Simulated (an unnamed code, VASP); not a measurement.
# MoS2 (2H-MoS2 6 layers, 2H (AA')): VASP beside the unnamed code, part 2 of 2

One calculation is typed for both programs; each brings its own data sets. How far apart do they land? Of the first pair: The structure shown is the start of the unnamed-code relaxation below; VASP solves that cell, so the two are compared at the walk's first step.

VASP 6.6.1 and the unnamed code.

So far: The structure; the unnamed code: relaxation, PBE with D3(BJ).

## 3. VASP: single point, PBE with D3(BJ), start cell, pair 1

Level of this step: PBE with D3(BJ), no spin polarisation; plane waves and PAW (S, Mo_sv) (VASP).

The same cell, functional, mesh and smearing now go to VASP, with its own data sets.

Lines of VASP's logs that name or quote its potential files are left out.

File INCAR:

```
SYSTEM = MoS2
PREC = Accurate
ENCUT = 400
EDIFF = 1E-06
NELM = 120
ISMEAR = -1
SIGMA = 0.05
LREAL = .FALSE.
ALGO = Normal
GGA = PE
IVDW = 12
NBANDS = 96
LASPH = .TRUE.
LORBIT = 11
LWAVE = .FALSE.
LCHARG = .FALSE.
ISIF = 2
LDIPOL = .TRUE.
IDIPOL = 3
DIPOL = 0.5 0.5 0.5
LVHAR = .TRUE.
GGA_COMPAT = .FALSE.
EFERMI = MIDGAP
NELMDL = -8
KPAR = 4
```

File POSCAR:

```
MoS2
1.0
    3.1800000000      0.0000000000      0.0000000000
   -1.5900000000      2.7539610000      0.0000000000
    0.0000000000      0.0000000000    100.1755860000
S Mo
12 6
Direct
    0.3333333333      0.6666666667      0.3274250874
    0.3333333333      0.6666666667      0.3599938811
    0.0000000000      0.0000000000      0.3899412977
    0.0000000000      0.0000000000      0.4225100814
    0.3333333333      0.6666666667      0.4524574980
    0.3333333333      0.6666666667      0.4850262917
    0.0000000000      0.0000000000      0.5149737083
    0.0000000000      0.0000000000      0.5475425020
    0.3333333333      0.6666666667      0.5774899186
    0.3333333333      0.6666666667      0.6100587123
    0.0000000000      0.0000000000      0.6400061288
    0.0000000000      0.0000000000      0.6725749126
    0.0000000000      0.0000000000      0.3437094843
    0.3333333333      0.6666666667      0.4062256946
    0.0000000000      0.0000000000      0.4687418949
    0.3333333333      0.6666666667      0.5312581051
    0.0000000000      0.0000000000      0.5937743154
    0.3333333333      0.6666666667      0.6562905257
```

File KPOINTS:

```
Automatic mesh
0
Gamma
12 12 1
0 0 0
```

Potentials, in the order of the species: S and Mo_sv (PBE family, release 64).

The run is started by

```bash
$ mpirun -np 4 vasp_std
```

Numbers of over 12 decimals in the logs are rounded to 6 here.

What it wrote:

```text
[banner, memory and clock lines left out]
running    4 mpi-ranks, on    1 nodes
 distrk:  each k-point on    1 cores,    4 groups
 distr:  one band on    1 cores,    1 groups

 POSCAR found type information on POSCAR S Mo
 POSCAR found :  2 types and      18 ions
|                                                                             |
|               ----> ADVICE to this user running VASP <----                  |
|                                                                             |
|     You have a (more or less) 'large supercell' and for larger cells it     |
|     might be more efficient to use real-space projection operators.         |
|     Therefore, try LREAL= Auto in the INCAR file.                           |
|     Mind: For very accurate calculation, you might also keep the            |
|     reciprocal projection scheme (i.e. LREAL=.FALSE.).                      |
|                                                                             |

 LDA part: xc-table for (Slater+PW92), standard interpolation
|                                                                             |
|           W    W    AA    RRRRR   N    N  II  N    N   GGGG   !!!           |
|           W    W   A  A   R    R  NN   N  II  NN   N  G    G  !!!           |
|           W    W  A    A  R    R  N N  N  II  N N  N  G       !!!           |
|           W WW W  AAAAAA  RRRRR   N  N N  II  N  N N  G  GGG   !            |
|           WW  WW  A    A  R   R   N   NN  II  N   NN  G    G                |
|           W    W  A    A  R    R  N    N  II  N    N   GGGG   !!!           |
|                                                                             |
|     One of the lattice vectors is very long (>50 A), but AMIN is rather     |
|     large. This can spoil convergence since charge sloshing might occur     |
|     along the long lattice vector. If problems with convergence are         |
|     observed, try to decrease AMIN to a smaller value (e.g. 0.01).          |
|     Note: This warning only applies if the self-consistency cycle is        |
|     used.                                                                   |
|                                                                             |

 POSCAR, INCAR and KPOINTS ok, starting setup
 FFT: planning ... GRIDC
 FFT: planning ... GRID_SOFT
 FFT: planning ... GRID
 WAVECAR not read
 entering main loop
       N       E                     dE             d eps       ncg     rms          rms(c)
DAV:   1     0.119895903724E+04    0.11990E+04   -0.72489E+04  4672   0.110E+03
DAV:   2    -0.275534536902E+02   -0.12265E+04   -0.11969E+04  4656   0.294E+02
DAV:   3    -0.135266365603E+03   -0.10771E+03   -0.10576E+03  4200   0.786E+01
DAV:   4    -0.139643312492E+03   -0.43769E+01   -0.43439E+01  4712   0.152E+01
DAV:   5    -0.139796686404E+03   -0.15337E+00   -0.15282E+00  5072   0.268E+00
DAV:   6    -0.139801019421E+03   -0.43330E-02   -0.43286E-02  4784   0.461E-01
DAV:   7    -0.139801231033E+03   -0.21161E-03   -0.21144E-03  4976   0.878E-02
DAV:   8    -0.139801239082E+03   -0.80492E-05   -0.80431E-05  4208   0.150E-02    0.522E+01
DAV:   9    -0.133704978235E+03    0.60963E+01   -0.68951E+01  3968   0.258E+01    0.227E+01
DAV:  10    -0.132347330961E+03    0.13576E+01   -0.38583E+01  4032   0.193E+01    0.137E+01
DAV:  11    -0.130396639572E+03    0.19507E+01   -0.75431E+00  4224   0.881E+00    0.553E+00
DAV:  12    -0.130508219756E+03   -0.11158E+00   -0.95271E-01  4680   0.263E+00    0.309E+00
DAV:  13    -0.130409010568E+03    0.99209E-01   -0.40290E-01  4224   0.210E+00    0.777E-01
DAV:  14    -0.130410737649E+03   -0.17271E-02   -0.30229E-02  4632   0.522E-01    0.591E-01
[...]
DAV:  24    -0.130409717025E+03   -0.57486E-04   -0.25856E-06  3000   0.366E-03    0.263E-03
DAV:  25    -0.130409732798E+03   -0.15773E-04   -0.24358E-07  2520   0.110E-03    0.195E-03
DAV:  26    -0.130409755116E+03   -0.22319E-04   -0.37866E-07  2648   0.882E-04    0.187E-03
DAV:  27    -0.130409771582E+03   -0.16465E-04   -0.18221E-07  2448   0.735E-04    0.106E-03
DAV:  28    -0.130409778247E+03   -0.66651E-05   -0.50384E-08  2256   0.442E-04    0.376E-04
DAV:  29    -0.130409781814E+03   -0.35669E-05   -0.43295E-08  2320   0.347E-04    0.323E-04
DAV:  30    -0.130409783173E+03   -0.13591E-05   -0.12743E-09  2160   0.209E-04    0.216E-04
DAV:  31    -0.130409784170E+03   -0.99772E-06    0.31801E-09  2160   0.150E-04
   1 F= -.13752661E+03 E0= -.13752661E+03  d E =-.341148E-05
```

From OUTCAR (step 3):

```text
ion  position               nearest neighbor table
   1  0.333  0.667  0.327-  13 2.46  13 2.46  13 2.46
   2  0.333  0.667  0.360-  13 2.46  13 2.46  13 2.46
   3  0.000  0.000  0.390-  14 2.46  14 2.46  14 2.46
   4  0.000  0.000  0.423-  14 2.46  14 2.46  14 2.46
   5  0.333  0.667  0.452-  15 2.46  15 2.46  15 2.46
   6  0.333  0.667  0.485-  15 2.46  15 2.46  15 2.46
   7  0.000  0.000  0.515-  16 2.46  16 2.46  16 2.46
   8  0.000  0.000  0.548-  16 2.46  16 2.46  16 2.46
   9  0.333  0.667  0.577-  17 2.46  17 2.46  17 2.46
  10  0.333  0.667  0.610-  17 2.46  17 2.46  17 2.46
  11  0.000  0.000  0.640-  18 2.46  18 2.46  18 2.46
  12  0.000  0.000  0.673-  18 2.46  18 2.46  18 2.46
  13  0.000  0.000  0.344-   2 2.46   2 2.46   1 2.46   1 2.46   2 2.46   1 2.46
  14  0.333  0.667  0.406-   4 2.46   4 2.46   4 2.46   3 2.46   3 2.46   3 2.46
  15  0.000  0.000  0.469-   6 2.46   6 2.46   5 2.46   5 2.46   6 2.46   5 2.46
  16  0.333  0.667  0.531-   7 2.46   7 2.46   8 2.46   8 2.46   7 2.46   8 2.46
  17  0.000  0.000  0.594-   9 2.46   9 2.46  10 2.46  10 2.46   9 2.46  10 2.46
  18  0.333  0.667  0.656-  12 2.46  12 2.46  12 2.46  11 2.46  11 2.46  11 2.46

  LATTYP: Found a hexagonal cell.
 ALAT       =     3.1800000000
 C/A-ratio  =    31.5017566038

 Subroutine GETGRP returns: Found 12 space group operations
 (whereof  6 operations were pure point group operations)

The static configuration has the point symmetry C_3v.
 The point group associated with its full space group is D_3d.

 Found     19 irreducible k-points:

   k-points           NKPTS =     19   k-points in BZ     NKDIM =     19   number of bands    NBANDS=     96

   dimension x,y,z NGX =    24 NGY =   24 NGZ =  672
   dimension x,y,z NGXF=    48 NGYF=   48 NGZF= 1344

   ENCUT  =  400.0 eV  29.40 Ry    5.42 a.u.   5.19  5.19163.36*2*pi/ulx,y,z

   NELECT =     156.0000    total number of electrons

 k-points in reciprocal lattice and weights: Automatic mesh
   0.00000000  0.00000000  0.00000000       0.007
   0.08333333  0.00000000  0.00000000       0.042
   0.16666667 -0.00000000  0.00000000       0.042
   0.25000000  0.00000000  0.00000000       0.042
   0.33333333  0.00000000  0.00000000       0.042
   0.41666667 -0.00000000  0.00000000       0.042
   0.50000000  0.00000000  0.00000000       0.021
   0.08333333  0.08333333  0.00000000       0.042
   0.16666667  0.08333333  0.00000000       0.083
[...]
0.33333333  0.25000000  0.00000000       0.083
   0.33333333  0.33333333  0.00000000       0.014

 dipolmoment           0.000000      0.000000      0.000039 electrons x Angstroem

 average (electrostatic) potential at core
       1 -92.4762       2 -92.4933       3 -92.4978       4 -92.4976       5 -92.4976
       6 -92.4974       7 -92.4974       8 -92.4972       9 -92.4970      10 -92.4971
      11 -92.4926      12 -92.4755      13 -82.8796      14 -82.8807      15 -82.8806
      16 -82.8803      17 -82.8800      18 -82.8789

 E-fermi :  -0.3601

 k-point     1 :       0.0000    0.0000    0.0000
  band No.  band energies     occupation
    ...
     74      -1.4510      2.00000
     75      -1.1966      2.00000
     76      -1.0076      2.00000
     77      -0.8798      1.99994
     78      -0.8067      1.99974
     79       1.4737      0.00000
     80       1.4737      0.00000
     81       1.4741      0.00000
     82       1.4741      0.00000
     83       1.4760      0.00000
    ...

 k-point     2 :       0.0833    0.0000    0.0000
  band No.  band energies     occupation
    ...
     74      -1.4527      2.00000
     75      -1.2562      2.00000
     76      -1.1143      2.00000
     77      -1.0218      2.00000
     78      -0.9706      1.99999
     79       1.3171      0.00000
     80       1.3241      0.00000
     81       1.3364      0.00000
     82       1.3503      0.00000
     83       1.3607      0.00000
    ...

 k-point     3 :       0.1667   -0.0000    0.0000
  band No.  band energies     occupation
    ...
     74      -1.6521      2.00000
     75      -1.5532      2.00000
     76      -1.4932      2.00000
     77      -1.4609      2.00000
     78      -1.4462      2.00000
     79       0.7442      0.00000
     80       0.7954      0.00000
     81       0.8760      0.00000
     82       0.9732      0.00000
     83       1.0732      0.00000
    ...

 Edisp (eV)   -7.11683

  Total     -13.67293   -13.67293   -26.67709     0.00000     0.00000     0.00000
  in kB     -24.97039   -24.97039   -48.71944     0.00000     0.00000     0.00000
  external pressure =      -32.89 kB  Pullay stress =        0.00 kB

  energy-cutoff  :      400.00
  volume of cell :      877.30
      direct lattice vectors                 reciprocal lattice vectors
     3.180000000  0.000000000  0.000000000     0.314465409  0.181556674  0.000000000
    -1.590000000  2.753961000  0.000000000     0.000000000  0.363113348  0.000000000
     0.000000000  0.000000000100.175586000     0.000000000  0.000000000  0.009982472

 POSITION                                       TOTAL-FORCE (eV/Angst)
 -----------------------------------------------------------------------------------
     -0.00000      1.83597     32.80000        -0.000000      0.000000      1.258126
     -0.00000      1.83597     36.06260         0.000000     -0.000000     -1.237820
      0.00000      0.00000     39.06260        -0.000000     -0.000000      1.253062
      0.00000      0.00000     42.32519        -0.000000      0.000000     -1.251182
     -0.00000      1.83597     45.32520        -0.000000     -0.000000      1.251868
     -0.00000      1.83597     48.58779         0.000000      0.000000     -1.251645
      0.00000      0.00000     51.58779        -0.000000      0.000000      1.251645
      0.00000      0.00000     54.85039         0.000000      0.000000     -1.251868
     -0.00000      1.83597     57.85039         0.000000     -0.000000      1.251182
     -0.00000      1.83597     61.11299         0.000000      0.000000     -1.253062
      0.00000      0.00000     64.11299        -0.000000     -0.000000      1.237820
      0.00000      0.00000     67.37559         0.000000     -0.000000     -1.258126
      0.00000      0.00000     34.43130        -0.000000     -0.000000      0.024545
     -0.00000      1.83597     40.69390        -0.000000      0.000000      0.001230
      0.00000      0.00000     46.95649        -0.000000     -0.000000      0.000165
     -0.00000      1.83597     53.21909         0.000000     -0.000000     -0.000165
      0.00000      0.00000     59.48169         0.000000     -0.000000     -0.001230
     -0.00000      1.83597     65.74429         0.000000      0.000000     -0.024545
 -----------------------------------------------------------------------------------
    total drift:                                0.000001     -0.000001      0.007287

  FREE ENERGIE OF THE ION-ELECTRON SYSTEM (eV)
  ---------------------------------------------------
  free  energy   TOTEN  =      -137.5266107038 eV

  energy  without entropy=     -137.5266072923  energy(sigma->0) =     -137.52660900

 vacuum level on the upper side and lower side of the slab         4.663         4.662

 total charge
# of ion       s       p       d       tot
------------------------------------------
    1        1.365   2.308   0.000   3.673
    2        1.367   2.307   0.000   3.674
    3        1.367   2.306   0.000   3.673
    4        1.367   2.306   0.000   3.673
    5        1.367   2.306   0.000   3.673
    6        1.367   2.306   0.000   3.673
    7        1.367   2.306   0.000   3.673
    8        1.367   2.306   0.000   3.673
    9        1.367   2.306   0.000   3.673
   10        1.367   2.306   0.000   3.673
   11        1.367   2.307   0.000   3.674
   12        1.365   2.308   0.000   3.673
   13        2.275   6.198   3.859  12.333
   14        2.275   6.198   3.861  12.334
   15        2.275   6.198   3.861  12.334
   16        2.275   6.198   3.861  12.334
   17        2.275   6.198   3.861  12.334
   18        2.275   6.198   3.859  12.333
--------------------------------------------------
tot         30.050  64.871  23.162 118.083

[... 3 further parts left out ...]
```

This run has no spin polarisation, so a moment on Mo, if there is one, isn't seen.

## 4. Side by side

Known differences besides the potentials themselves: the unnamed code cuts the interaction across the vacuum, VASP repeats the sheet with a dipole correction (LDIPOL); the cutoff is 420 eV in the unnamed code and 400 eV in VASP. Total energies have different zeros and are not compared.

Forces on 7 of the 18 atoms, those with the largest forces and the largest differences (eV/Å; atoms numbered as in POSCAR):

```
atom       unnamed x, y, z          VASP x, y, z
  S1   0.000, 0.000, 1.254   0.000, 0.000, 1.258
  S3   0.000, 0.000, 1.248   0.000, 0.000, 1.253
  S5   0.000, 0.000, 1.247   0.000, 0.000, 1.252
  S6  0.000, 0.000, -1.246  0.000, 0.000, -1.252
  S8  0.000, 0.000, -1.247  0.000, 0.000, -1.252
 S10  0.000, 0.000, -1.248  0.000, 0.000, -1.253
 S12  0.000, 0.000, -1.254  0.000, 0.000, -1.258
```

The forces differ by 2.4 meV/Å r.m.s., which is 0.4 % of the r.m.s. force of 0.590 eV/Å (both taken over all components). Where the cell holds vacuum, a pressure given here is an average over it and none of the material.

## 5. The unnamed code: relaxation, PBE with D3(BJ)

This run makes the geometry at which the two programs are then compared.

The structure compared here is the end of the unnamed-code relaxation.

This is the run of step 2 again, met here at its other cell.

## 6. VASP: single point, PBE with D3(BJ), relaxed cell, pair 2

The same cell, functional, mesh and smearing now go to VASP, with its own data sets.

INCAR is that of step 3.

File POSCAR:

```
MoS2
1.0
    3.1499516442      0.0000000000      0.0000000000
   -1.5749758221      2.7279381446      0.0000000000
    0.0000000000      0.0000000000    100.1755864320
S Mo
12 6
Direct
    0.3333333333      0.6666666667      0.3333971570
    0.3333333333      0.6666666667      0.3646898755
    0.0000000000      0.0000000000      0.3938442967
    0.0000000000      0.0000000000      0.4251039055
    0.3333333333      0.6666666667      0.4542032134
    0.3333333333      0.6666666667      0.4854617447
    0.0000000000      0.0000000000      0.5145382553
    0.0000000000      0.0000000000      0.5457967866
    0.3333333333      0.6666666667      0.5748960945
    0.3333333333      0.6666666667      0.6061557033
    0.0000000000      0.0000000000      0.6353101245
    0.0000000000      0.0000000000      0.6666028430
    0.0000000000      0.0000000000      0.3490515798
    0.3333333333      0.6666666667      0.4094743400
    0.0000000000      0.0000000000      0.4698324658
    0.3333333333      0.6666666667      0.5301675342
    0.0000000000      0.0000000000      0.5905256600
    0.3333333333      0.6666666667      0.6509484202
```

KPOINTS is that of step 3.

The run is started by

```bash
$ mpirun -np 4 vasp_std
```

What it wrote:

```text
[banner, memory and clock lines left out]
running    4 mpi-ranks, on    1 nodes
[...]
[... a notice as in an earlier step ...]

 LDA part: xc-table for (Slater+PW92), standard interpolation
 [... a notice as in an earlier step ...]

 POSCAR, INCAR and KPOINTS ok, starting setup
[...]
entering main loop
       N       E                     dE             d eps       ncg     rms          rms(c)
DAV:   1     0.123619461885E+04    0.12362E+04   -0.72760E+04  4640   0.110E+03
DAV:   2    -0.278403076783E+02   -0.12640E+04   -0.12343E+04  4664   0.300E+02
DAV:   3    -0.135034934966E+03   -0.10719E+03   -0.10537E+03  4184   0.797E+01
DAV:   4    -0.139235160558E+03   -0.42002E+01   -0.41687E+01  4680   0.152E+01
[...]
DAV:  28    -0.130692623348E+03   -0.43080E-05   -0.19674E-08  2192   0.391E-04    0.519E-04
DAV:  29    -0.130692628757E+03   -0.54090E-05   -0.94185E-08  2440   0.504E-04    0.372E-04
DAV:  30    -0.130692629637E+03   -0.88002E-06    0.20757E-09  2136   0.210E-04
   1 F= -.13819043E+03 E0= -.13819042E+03  d E =-.832383E-05
```

From OUTCAR (step 6):

```text
 Edisp (eV)   -7.49780

  Total      -0.76022    -0.76022    -0.89627    -0.00000     0.00000    -0.00000
  in kB      -1.41497    -1.41497    -1.66821    -0.00000     0.00000    -0.00000
  external pressure =       -1.50 kB  Pullay stress =        0.00 kB

 POSITION                                       TOTAL-FORCE (eV/Angst)
 -----------------------------------------------------------------------------------
     -0.00000      1.81863     33.39826         0.000000     -0.000000      0.010095
     -0.00000      1.81863     36.53302         0.000000     -0.000000     -0.011136
      0.00000      0.00000     39.45358         0.000000     -0.000000      0.011256
      0.00000      0.00000     42.58503        -0.000000     -0.000000     -0.011054
     -0.00000      1.81863     45.50007         0.000000     -0.000000      0.011355
     -0.00000      1.81863     48.63141        -0.000000      0.000000     -0.012181
      0.00000      0.00000     51.54417        -0.000000     -0.000000      0.012181
      0.00000      0.00000     54.67551        -0.000000     -0.000000     -0.011355
     -0.00000      1.81863     57.59055         0.000000      0.000000      0.011054
     -0.00000      1.81863     60.72200        -0.000000     -0.000000     -0.011256
      0.00000      0.00000     63.64256        -0.000000      0.000000      0.011136
      0.00000      0.00000     66.77733        -0.000000      0.000000     -0.010095
      0.00000      0.00000     34.96645         0.000000      0.000000     -0.000652
     -0.00000      1.81863     41.01933         0.000000      0.000000      0.000179
[...]
-----------------------------------------------------------------------------------
    total drift:                                0.000001     -0.000001      0.000000

  FREE ENERGIE OF THE ION-ELECTRON SYSTEM (eV)
  ---------------------------------------------------
  free  energy   TOTEN  =      -138.1904287417 eV

  energy  without entropy=     -138.1904204178  energy(sigma->0) =     -138.19042458

[... 1 part as in an earlier step ...]

[... 2 further parts left out ...]
[key lines of the parts left out:]
E-fermi :  -0.0721
```

## 7. Differences

Both answers:

```
              quantity  unnamed  VASP  difference
gap on the k mesh (eV)   0.851  0.866      -0.015
```

The largest component of a force difference here is 11 meV/Å. A gap on the mesh is an upper bound, since the band edges may lie between its points. Where the cell holds vacuum, a pressure given here is an average over it and none of the material.

## 8. Results

| Item | Value |
| --- | --- |
| r.m.s. force difference (single point, PBE with D3(BJ), start cell, pair 1) | 0.41 % of the r.m.s. force |
| difference in gap on the k mesh (single point, PBE with D3(BJ), relaxed cell, pair 2) | -0.015 eV |

**Reading.** The difference in gap on the k mesh is -0.015 eV (single point, PBE with D3(BJ), relaxed cell, pair 2), within the 0.08 eV picked in this series as the mark of a large difference. How closely two codes agree says nothing of how well the functional describes the real material.

[Lines on the potential files, build, host, timing and source positions are cut from VASP's logs without a mark.]

[Logs are printed without paths, hosts, clocks, repeated set-up lines and the standing remarks that a program may print on its own settings, such as how far it seeks lower states.]

[Hosts, paths, dates, database ids (printed as entryN), source tags and the programs' standing remarks are cut or masked in the printed files.]

[VASP runs that did not converge can be left out without a line of their own.]
